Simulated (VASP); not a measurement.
# CaZrSb2 (alpha-NaFeO2 type (invented)) (R-3m) in VASP: single point with PBE

Aim: the single point of CaZrSb2 (alpha-NaFeO2 type (invented)) with PBE.

All numbers are computed with VASP 6.6.1; they aren't measurements. Logs are shortened: lines on timing, memory, paths and dates and some standing lists are left out, and cuts for length are marked.

### Step 1. The cell of the first run

Symmetry: R-3m, No. 166, trigonal system. The conventional cell has a = 4.327 Å, b = 4.327 Å, c = 21.200 Å, α = 90.00°, β = 90.00°, γ = 120.00°. Within 4.0 Å of Ca (site symmetry -3m) lie 6 Sb at 3.06 Å. Zr (site symmetry -3m) has 6 Sb at 3.06 Å within 4.0 Å. Within 4.0 Å of Sb (site symmetry 3m) lie 3 Ca at 3.06 Å and 3 Zr at 3.06 Å.

### Step 2. Single point, PBE

File INCAR:

```
SYSTEM = CaZrSb2
  PREC = Accurate
  ENCUT = 520
  EDIFF = 1E-6
  ISMEAR = 0
  SIGMA = 0.1
  LREAL = .False.
  LASPH = .True.
  NELM = 60
  ALGO = Normal
  ISIF = 2
  LWAVE = .False.
  LCHARG = .False.
  GGA = PE
  NBANDS = 24
```

File KPOINTS:

```
Automatic mesh
0
Gamma
  6 6 6
  0 0 0
```

File POSCAR:

```
CaZrSb2
1.0
    2.1637470000      1.2492400000      7.0667670000
   -2.1637470000      1.2492400000      7.0667670000
    0.0000000000     -2.4984800000      7.0667670000
Ca Zr Sb
1 1 2
Direct
    1.0000000000      0.0000000000      0.0000000000
    0.5000000000      0.5000000000      0.5000000000
    0.2500000000      0.2500000000      0.2500000000
    0.7500000000      0.7500000000      0.7500000000
```

Potentials or basis: VASP PAW PBE potentials, release 64 (Ca_sv, Zr_sv, Sb).

Run with:

```bash
cat potpaw_PBE.64/Ca_sv/POTCAR potpaw_PBE.64/Zr_sv/POTCAR potpaw_PBE.64/Sb/POTCAR > POTCAR
mpirun -np 1 vasp_std > vasp.out
```

OUTCAR:

```text
SYSTEM = CaZrSb2
   PREC = Accurate
   ENCUT = 520
   EDIFF = 1E-6
   ISMEAR = 0
   LREAL = .False.
   LASPH = .True.
   NELM = 60
   ISIF = 2
   GGA = PE

 ion  position               nearest neighbor table
   1  0.000  0.000  0.000-   4 3.06   4 3.06   3 3.06   3 3.06   4 3.06   3 3.06
   2  0.500  0.500  0.500-   3 3.06   3 3.06   4 3.06   4 3.06   3 3.06   4 3.06
   3  0.250  0.250  0.250-   1 3.06   1 3.06   2 3.06   2 3.06   1 3.06   2 3.06
   4  0.750  0.750  0.750-   2 3.06   2 3.06   1 3.06   1 3.06   2 3.06   1 3.06

  LATTYP: Found a trigonal (rhomboedric) cell.
 ALAT       =     7.4954384455
 COS(alpha) =     0.8333332710

  Lattice vectors:

 A1 = (   2.1637470000,   1.2492400000,   7.0667670000)
 A2 = (  -2.1637470000,   1.2492400000,   7.0667670000)
 A3 = (   0.0000000000,  -2.4984800000,   7.0667670000)

Analysis of symmetry for initial positions (statically):
=====================================================================
 Subroutine PRICEL returns:
 Original cell was already a primitive cell.

 Routine SETGRP: Setting up the symmetry group for a
 trigonal (rhombohedral) supercell.

 Subroutine GETGRP returns: Found 12 space group operations
 (whereof 12 operations were pure point group operations)
 out of a pool of 12 trial point group operations.

The static configuration has the point symmetry D_3d.

Analysis of symmetry for dynamics (positions and initial velocities):
=====================================================================
 Subroutine PRICEL returns:
 Original cell was already a primitive cell.

 Routine SETGRP: Setting up the symmetry group for a
 trigonal (rhombohedral) supercell.

 Subroutine GETGRP returns: Found 12 space group operations
 (whereof 12 operations were pure point group operations)
 out of a pool of 12 trial point group operations.

The dynamic configuration has the point symmetry D_3d.

 Subroutine INISYM returns: Found 12 space group operations
 (whereof 12 operations are pure point group operations),
 and found     1 'primitive' translations

----------------------------------------------------------------------------------------

                                     Primitive cell

  volume of cell :     114.6105

  direct lattice vectors                    reciprocal lattice vectors
     2.163747000  1.249240000  7.066767000     0.231080621  0.133414449  0.047169142
[... 84 lines left out ...]
   ISPIN  =      1    spin polarized calculation?
   LNONCOLLINEAR =      F non collinear calculations
   LSORBIT =      F    spin-orbit coupling
   LASPH  =      T    aspherical Exc in radial PAW
   ENCUT  =  520.0 eV  38.22 Ry    6.18 a.u.  13.94 13.94 13.94*2*pi/ulx,y,z
   NELM   =     60;   NELMIN=  2; NELMDL= -5     # of ELM steps
   EDIFF  = 0.1E-05   stopping-criterion for ELM
   LREAL  =      F    real-space projection
   EDIFFG = 0.1E-04   stopping-criterion for IOM
   NSW    =      0    number of steps for IOM
   IBRION =     -1    ionic relax: 0-MD 1-quasi-New 2-CG
   NFREE  =      0    steps in history (QN), initial steepest desc. (CG)
   ISIF   =      2    stress and relaxation
   ISYM   =      2    0-nonsym 1-usesym 2-fastsym
   POTIM  = 0.5000    time-step for ionic-motion
   TEBEG  =    0.0;   TEEND  =   0.0 temperature during run
   PSTRESS=    0.0 pullay stress
   NELECT =      32.0000    total number of electrons
   NUPDOWN=      -1.0000    fix difference up-down
   EMIN   =  10.00;   EMAX   =-10.00  energy-range for DOS
   EFERMI =   0.00;   METHOD = LEGACY
   ISMEAR =     0;   SIGMA  =   0.10  broadening in eV -4-tet -1-fermi 0-gaus
   EFERMI_NEDOS =   21; number of points for ismear=-14 and -15
   IALGO  =     38    algorithm
   IMIX   =      4    mixing-type and parameters
     AMIX     =   0.40;   BMIX     =  1.00
     AMIX_MAG =   1.60;   BMIX_MAG =  1.00
  volume/ion in A,a.u.               =      28.65       193.36
  Fermi-wavevector in a.u.,A,eV,Ry     =   1.069999  2.022005 15.577280  1.144898
  Thomas-Fermi vector in A             =   2.205696
   LORBIT       =      0    0 simple, 1 ext, 2 COOP (PROOUT), +10 PAW based schemes
   GGA     = PE    functional components
   LHFCALC =     F    Hartree Fock is set to
   AEXX    =    0.0000 exact exchange contribution
   IVDW    =     0    specifies the selected vdW correction
   LEPSILON=     F    determine dielectric tensor
   LRPA    =     F    only Hartree local field effects (RPA)
 non-spin polarized calculation
 Gauss-broadening in eV      SIGMA  =   0.10
  energy-cutoff  :      520.00
  volume of cell :      114.61
 maximum number of plane-waves:      3110
   NGX = 27   NGY = 27   NGZ = 27

 number of electron      31.9999999 magnetization

 Free energy of the ion-electron system (eV)
  ---------------------------------------------------
  ext. energy  EPLUGINS =         0.00000000
  ---------------------------------------------------
  free energy    TOTEN  =       -21.68097212 eV

  energy without entropy =      -21.67500135  energy(sigma->0) =      -21.67798673

 E-fermi :   5.9131     XC(G=0):  -9.6292

 val. band max:        5.8900427314   @ k =  -0.3333  -0.3333   0.1667
 cond. band min:       5.9574363694   @ k =   0.3333   0.3333   0.3333
 fundamental gap:      0.0673936380
 Fermi energy:         5.9130834007

 k-point     1 :       0.0000    0.0000    0.0000
  band No.  band energies     occupation
      1     -43.9396      2.00000
      2     -34.5999      2.00000
      3     -21.8940      2.00000
      4     -21.8909      2.00000
      5     -21.8909      2.00000
      6     -15.6858      2.00000
[... 637 lines left out ...]
     23       9.9768      0.00000
     24      10.4017      0.00000

 [... further k-points ...]
[... 5 lines left out ...]
  --------------------------------------------------------------------------------------
  -------------------------------------------------------------------------------------
  Total       -1.5279554     -1.5279556     -0.7268747      0.0000000      0.0000000     -0.0000000
  in kB      -21.3597853    -21.3597883    -10.1612177      0.0000000      0.0000000     -0.0000000
  external PRESSURE =     -17.6269304 kB  Pullay stress =       0.0000000 kB

 VOLUME and BASIS-vectors are now :
 -----------------------------------------------------------------------------
  energy-cutoff  :      520.00
  volume of cell :      114.61
      direct lattice vectors                 reciprocal lattice vectors
     2.163747000  1.249240000  7.066767000     0.231080621  0.133414449  0.047169142
    -2.163747000  1.249240000  7.066767000    -0.231080621  0.133414449  0.047169142
     0.000000000 -2.498480000  7.066767000     0.000000000 -0.266828899  0.047169142

 POSITION                                       TOTAL-FORCE (eV/Angst)
 -----------------------------------------------------------------------------------
      0.00000      0.00000      0.00000         0.000000      0.000000      0.000000
      0.00000      0.00000     10.60015        -0.000000     -0.000000      0.000000
      0.00000      0.00000      5.30008         0.000000      0.000000     -1.297580
      0.00000      0.00000     15.90023         0.000000      0.000000      1.297580
 -----------------------------------------------------------------------------------
    total drift:                                0.000000      0.000000      0.000000

  FREE ENERGIE OF THE ION-ELECTRON SYSTEM (eV)
  ---------------------------------------------------
  free  energy   TOTEN  =       -21.6809721166 eV

  energy  without entropy=      -21.6750013485  energy(sigma->0) =      -21.67798673
```

OSZICAR:

```text
N       E                     dE             d eps       ncg     rms          rms(c)
DAV:   1     0.261622365414E+03    0.26162E+03   -0.13999E+04  1536   0.120E+03
DAV:   2    -0.566960795860E+01   -0.26729E+03   -0.25677E+03  1800   0.316E+02
DAV:   3    -0.226867860027E+02   -0.17017E+02   -0.16778E+02  2624   0.693E+01
DAV:   4    -0.238582409753E+02   -0.11715E+01   -0.11664E+01  2272   0.156E+01
DAV:   5    -0.239450035650E+02   -0.86763E-01   -0.86758E-01  2328   0.289E+00    0.932E+00
DAV:   6    -0.217088411858E+02    0.22362E+01   -0.66269E+00  2144   0.119E+01    0.421E+00
DAV:   7    -0.216908395436E+02    0.18002E-01   -0.12379E+00  2328   0.474E+00    0.285E+00
DAV:   8    -0.216928311884E+02   -0.19916E-02   -0.14794E-01  1920   0.250E+00    0.716E-01
DAV:   9    -0.216811385768E+02    0.11693E-01   -0.32282E-02  2024   0.119E+00    0.259E-01
DAV:  10    -0.216808293179E+02    0.30926E-03   -0.54510E-03  1968   0.425E-01    0.816E-02
DAV:  11    -0.216809727615E+02   -0.14344E-03   -0.75896E-04  2328   0.140E-01    0.648E-02
DAV:  12    -0.216810063147E+02   -0.33553E-04   -0.20988E-04  2024   0.959E-02    0.399E-02
DAV:  13    -0.216809721322E+02    0.34182E-04   -0.63181E-05  2000   0.515E-02    0.633E-03
DAV:  14    -0.216809721166E+02    0.15623E-07   -0.74073E-06  1720   0.117E-02
   1 F= -.21680972E+02 E0= -.21677987E+02  d E =-.597077E-02
```

stdout:

```text
POSCAR found type information on POSCAR CaZrSb
 POSCAR found :  3 types and       4 ions
 scaLAPACK will be used
 LDA part: xc-table for (Slater+PW92), standard interpolation
 POSCAR, INCAR and KPOINTS ok, starting setup
 FFT: planning ... GRIDC
 FFT: planning ... GRID_SOFT
 FFT: planning ... GRID
 WAVECAR not read
 entering main loop
```

Run time: 3.6 min. Hardware: 1 thread of Intel Xeon Platinum 8175M at 2.50GHz (Skylake/Cascade Lake), shared host; peak memory 0.46 GiB.

Results:

- Free energy: -21.6810 eV
- Pressure: -1.8 GPa
- Largest force: 1.298 eV/Å
- Band gap on the k mesh: zero (band 16 reaches 6.67 eV, above the bottom of band 17 at 5.54 eV)

Forces on the atoms (eV/Å):
```
Ca   0.000  0.000  0.000
Zr   0.000  0.000  0.000
Sb   0.000  0.000 -1.298
Sb   0.000  0.000  1.298
```

Levels at points of the mesh, in eV from the Fermi level:
| k point | band 13 | band 14 | band 15 | band 16 | band 17 | band 18 | band 19 | band 20 |
| --- | --- | --- | --- | --- | --- | --- | --- | --- |
| (0.00, 0.00, 0.00) | -1.69 | 0.59 | 0.59 | 0.76 | 1.01 | 1.01 | 1.01 | 1.87 |
| (0.50, 0.00, 0.00) | -2.21 | -1.68 | -1.58 | -0.80 | 0.44 | 1.56 | 1.77 | 2.42 |
| (0.50, 0.50, 0.00) | -1.65 | -1.59 | -0.64 | -0.64 | -0.37 | 1.54 | 1.76 | 2.61 |
| (0.50, 0.50, 0.50) | -1.41 | -1.41 | -0.18 | -0.18 | 0.69 | 0.69 | 1.13 | 2.91 |

Caveat: spin-orbit coupling is left out, which moves the levels of the heavy elements; forces of over 1 eV/Å act on the atoms, so gaps and moduli don't describe the material at rest.
